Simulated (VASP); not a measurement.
Data:

```xyz
65
Lattice="11.9995 0.0000 0.0000 0.0000 11.9995 0.0000 0.0000 0.0000 11.9995" Properties=species:S:1:pos:R:3 pbc="T T T"
In     5.9998     0.0000     0.0000
In     8.9996     2.9999     0.0000
In     8.9996     0.0000     2.9999
In     0.0000     0.0000     0.0000
In     2.9999     2.9999     0.0000
In     5.9998     5.9998     0.0000
In     8.9996     8.9996     0.0000
In     2.9999     0.0000     2.9999
In     6.0204     3.0501     3.0139
In     8.9996     5.9998     2.9999
In     5.9998     0.0000     5.9998
In     8.9996     2.9999     5.9998
In     8.9996     0.0000     8.9996
In     0.0000     5.9998     0.0000
In     2.9999     8.9996     0.0000
In     0.0000     2.9999     2.9999
In     2.9957     6.0042     3.0077
In     5.9998     8.9996     2.9999
In     0.0000     0.0000     5.9998
In     2.9511     2.9602     5.9737
In     5.9784     6.0038     5.9603
In     8.9996     8.9996     5.9998
In     2.9999     0.0000     8.9996
In     5.9998     2.9999     8.9996
In     8.9996     5.9998     8.9996
In     0.0000     8.9996     2.9999
In     0.0000     5.9998     5.9998
In     2.9999     8.9996     5.9998
In     0.0000     2.9999     8.9996
In     2.9999     5.9998     8.9996
In     5.9998     8.9996     8.9996
In     0.0000     8.9996     8.9996
P      7.4997     1.4999     1.4999
P     10.4996     4.4998     1.4999
P     10.4996     1.4999     4.4998
P      1.4999     1.4999     1.4999
P      4.5277     4.5048     1.4650
P      7.4997     7.4997     1.4999
P     10.4996    10.4996     1.4999
P      4.5346     1.5107     4.4953
P      7.4505     4.4630     4.5147
P     10.4996     7.4997     4.4998
P      7.4997     1.4999     7.4997
P     10.4996     4.4998     7.4997
P     10.4996     1.4999    10.4996
P      1.4999     7.4997     1.4999
P      4.4998    10.4996     1.4999
P      1.5068     4.5009     4.5005
P      4.4523     7.4689     4.4756
P      7.4997    10.4996     4.4998
P      1.4999     1.4999     7.4997
P      4.5361     4.4498     7.4613
P      7.4997     7.4997     7.4997
P     10.4996    10.4996     7.4997
P      4.4998     1.4999    10.4996
P      7.4997     4.4998    10.4996
P     10.4996     7.4997    10.4996
P      1.4999    10.4996     4.4998
P      1.4999     7.4997     7.4997
P      4.4998    10.4996     7.4997
P      1.4999     4.4998    10.4996
P      4.4998     7.4997    10.4996
P      7.4997    10.4996    10.4996
P      1.4999    10.4996    10.4996
H      4.4776     4.4814     4.5270
```

Level of theory: PBE GGA, VASP's PBE PAW potentials (set 64) (plane waves; VASP 6.6.1). Run with PREC = Normal, LREAL = Auto, ISYM = 0, EDIFF = 1E-5, 400 eV cut-off, 1×1×1 Γ-centred mesh, Gaussian smearing of 0.050 eV, potentials In P H. Starting moments (MAGMOM): 65*0.0154. The cell's moment is fixed (NUPDOWN = 1).

The supercell is sampled at Γ alone, which is coarse: total energies, pressure and levels can be off, energies of defects by several tenths of an eV.

Question: The ions are relaxed. Which structure does the run end with?

Answer: 
```xyz
65
Lattice="11.9995 0.0000 0.0000 0.0000 11.9995 0.0000 0.0000 0.0000 11.9995" Properties=species:S:1:pos:R:3 pbc="T T T"
In     6.0117     0.0101     0.0114
In     8.9875     2.9876     0.0104
In     8.9860     0.0109     2.9888
In     0.0032     0.0014     0.0030
In     2.9967     2.9946    11.9742
In     6.0049     6.0045    11.9714
In     9.0001     8.9999     0.0046
In     2.9962    11.9724     2.9924
In     5.9076     3.0911     3.0890
In     9.0236     6.0044     2.9948
In     6.0048    11.9742     6.0005
In     9.0222     2.9965     6.0040
In     8.9970     0.0001     8.9998
In     0.0090     6.0118     0.0081
In     2.9873     8.9845     0.0084
In    11.9719     2.9929     2.9929
In     3.0860     5.9053     3.0867
In     6.0018     9.0197     2.9954
In     0.0090     0.0096     6.0134
In     3.0926     3.0902     5.9004
In     5.8970     5.9002     5.9014
In     8.9868     8.9848     6.0114
In     2.9870     0.0099     8.9872
In     6.0035     2.9946     9.0230
In     8.9853     6.0129     8.9819
In     0.0104     8.9880     2.9869
In    11.9778     6.0037     6.0022
In     2.9935     9.0222     6.0020
In     0.0111     2.9853     8.9858
In     2.9962     6.0018     9.0203
In     6.0138     8.9874     8.9858
In     0.0019     8.9953     9.0002
P      7.4572     1.5408     1.5407
P     10.4974     4.4995     1.4805
P     10.4962     1.4815     4.5008
P      1.5062     1.5046     1.5038
P      4.4998     4.5009     1.4366
P      7.4949     7.4942     1.5022
P     10.4994    10.5033     1.5021
P      4.5017     1.4366     4.4959
P      7.5575     4.5004     4.4970
P     10.5015     7.5156     4.4982
P      7.4958     1.5030     7.4932
P     10.5013     4.4985     7.5151
P     10.5018     1.4988    10.5010
P      1.5390     7.4575     1.5379
P      4.4999    10.4950     1.4807
P      1.4365     4.4964     4.4970
P      4.4952     7.5571     4.4969
P      7.5165    10.4951     4.4982
P      1.5427     1.5402     7.4563
P      4.4948     4.4952     7.5598
P      7.4523     7.4543     7.4528
P     10.4962    10.4939     7.5008
P      4.5008     1.4814    10.4977
P      7.5168     4.4988    10.4950
P     10.4942     7.4983    10.4964
P      1.4818    10.5014     4.4989
P      1.5047     7.4941     7.4947
P      4.4995    10.4990     7.5134
P      1.4835     4.4985    10.4981
P      4.5012     7.5156    10.4935
P      7.4969    10.4972    10.5015
P      1.5006    10.4983    10.5004
H      4.4912     4.4926     4.5078
``` The cell ends with 1.00 μB, on the first 30 sites 0.00 0.00 0.00 0.00 0.00 0.00 0.00 0.00 0.01 0.00 0.00 0.00 0.00 0.00 0.00 0.00 0.01 0.00 0.00 0.01 0.01 0.00 0.00 0.00 0.00 0.00 0.00 0.00 0.00 0.00 μB.

Question: How much energy does the relaxation gain?

Answer: The energy (σ→0) changes by -5.3 meV/atom, in 10 ionic steps.

| step | E(σ→0) (eV) | max force (eV/Å) | pressure (GPa) | volume (Å³) |
|---|---|---|---|---|
| 1 | -264.5294 | 1.020 | 0.37 | 1727.79 |
| 2 | -264.7014 | 0.487 | 0.34 | 1727.79 |
| 3 | -264.7342 | 0.334 | 0.32 | 1727.79 |
| 4 | -264.7716 | 0.247 | 0.30 | 1727.79 |
| 5 | -264.8082 | 0.237 | 0.28 | 1727.79 |
| 6 | -264.8437 | 0.111 | 0.27 | 1727.79 |
| 7 | -264.8586 | 0.140 | 0.21 | 1727.79 |
| 8 | -264.8709 | 0.060 | 0.16 | 1727.79 |
| 9 | -264.8710 | 0.053 | 0.16 | 1727.79 |
| 10 | -264.8730 | 0.029 | 0.17 | 1727.79 |

The cell is a supercell with a defect, built from InP (zinc blende): H_i.
